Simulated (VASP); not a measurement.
Output of a VASP run:

File OSZICAR:
```
       N       E                     dE             d eps       ncg     rms          rms(c)
DAV:   1    -0.616699018331E+02   -0.61670E+02   -0.41208E-04  1856   0.970E-02    0.523E-02
DAV:   2    -0.616707120168E+02   -0.81018E-03   -0.63772E-03  1848   0.421E-01    0.179E-01
DAV:   3    -0.616698009164E+02    0.91110E-03   -0.34939E-03  1954   0.330E-01    0.914E-03
DAV:   4    -0.616698072731E+02   -0.63567E-05   -0.69788E-05  1796   0.284E-02    0.444E-03
DAV:   5    -0.616698075412E+02   -0.26812E-06   -0.41935E-06  1520   0.736E-03
   1 F= -.61669808E+02 E0= -.61670385E+02  d E =0.173115E-02
```

OUTCAR:
```
------------------------ aborting loop because EDIFF is reached ----------------------------------------
  FORCE on cell =-STRESS in cart. coord.  units (eV):
  Direction    XX          YY          ZZ          XY          YZ          ZX
  --------------------------------------------------------------------------------------
  Total       -3.9081589     -3.9081589     -0.5633909      0.0000000      0.0000000      0.0000000
  in kB      -25.4680183    -25.4680183     -3.6714087      0.0000000      0.0000000      0.0000000
  external PRESSURE =     -18.2024818 kB  Pullay stress =       0.0000000 kB
  volume of cell :      245.86
      direct lattice vectors                 reciprocal lattice vectors
     3.164024071  0.000000000  0.000000000     0.316053221  0.000000000  0.000000000
     0.000000000  3.164024071  0.000000000     0.000000000  0.316053221  0.000000000
     0.000000000  0.000000000 24.558853505     0.000000000  0.000000000  0.040718513
 POSITION                                       TOTAL-FORCE (eV/Angst)
 -----------------------------------------------------------------------------------
      1.58201      0.00000      8.48494         0.000000     -0.000000     -0.014405
      0.00000      1.58201      9.85827        -0.000000     -0.000000      0.013534
      1.58201      0.00000     11.52931         0.000000     -0.000000     -0.009150
      0.00000      1.58201     13.02954         0.000000     -0.000000      0.009150
      1.58201      0.00000     14.70058         0.000000     -0.000000     -0.013534
      0.00000      1.58201     16.07391         0.000000      0.000000      0.014405
 -----------------------------------------------------------------------------------
    total drift:                                0.000000      0.000000      0.000000
  FREE ENERGIE OF THE ION-ELECTRON SYSTEM (eV)
  ---------------------------------------------------
  free  energy   TOTEN  =       -61.6698075412 eV

  energy  without entropy=      -61.6715386908  energy(sigma->0) =      -61.67038459

 total charge

# of ion       s       p       d       tot
------------------------------------------
    1        2.369   6.083   4.021  12.472
    2        2.395   6.198   3.945  12.538
    3        2.374   6.199   3.911  12.484
    4        2.374   6.199   3.911  12.484
    5        2.395   6.198   3.945  12.538
    6        2.369   6.083   4.021  12.472
--------------------------------------------------
tot         14.276  36.959  23.754  74.989
```
(Selected blocks of OUTCAR.)

### POSCAR
```
Mo(100) slab
1
    3.1640240712     0.0000000000     0.0000000000
    0.0000000000     3.1640240712     0.0000000000
    0.0000000000     0.0000000000    24.5588535049
Mo
6
Direct
  0.5000000000   0.0000000000   0.3454941624
  0.0000000000   0.5000000000   0.4014141355
  0.5000000000   1.0000000000   0.4694563908
  0.0000000000   0.5000000000   0.5305436092
  0.5000000000   0.0000000000   0.5985858645
  0.0000000000   0.5000000000   0.6545058376
```

Q: Write an INCAR and KPOINTS that could have produced this output.

A: One answer among several that fit: the input of the run itself, PBE GGA, plane waves, VASP's PBE PAW potentials (set 64).

**KPOINTS**
```
Automatic mesh
0
Gamma
9 9 1
0 0 0
```

### INCAR
```
ALGO = Normal
DIPOL = 0.5 0.5 0.5
EDIFF = 1E-6
ENCUT = 400
GGA = PE
IDIPOL = 3
ISMEAR = 1
LASPH = .True.
LCHARG = .False.
LDIPOL = .True.
LMAXMIX = 4
LORBIT = 11
LREAL = .False.
LVHAR = .True.
LWAVE = .False.
NELM = 100
NELMIN = 4
PREC = Normal
SIGMA = 0.1
SYSTEM = Mo(100) slab
```

POTCAR, in this order: Mo_sv (PBE.64 set). Program: vasp_std. Read from the step before: WAVECAR.

The cell is a thin slab with vacuum, built from Mo (bcc): (100) face.
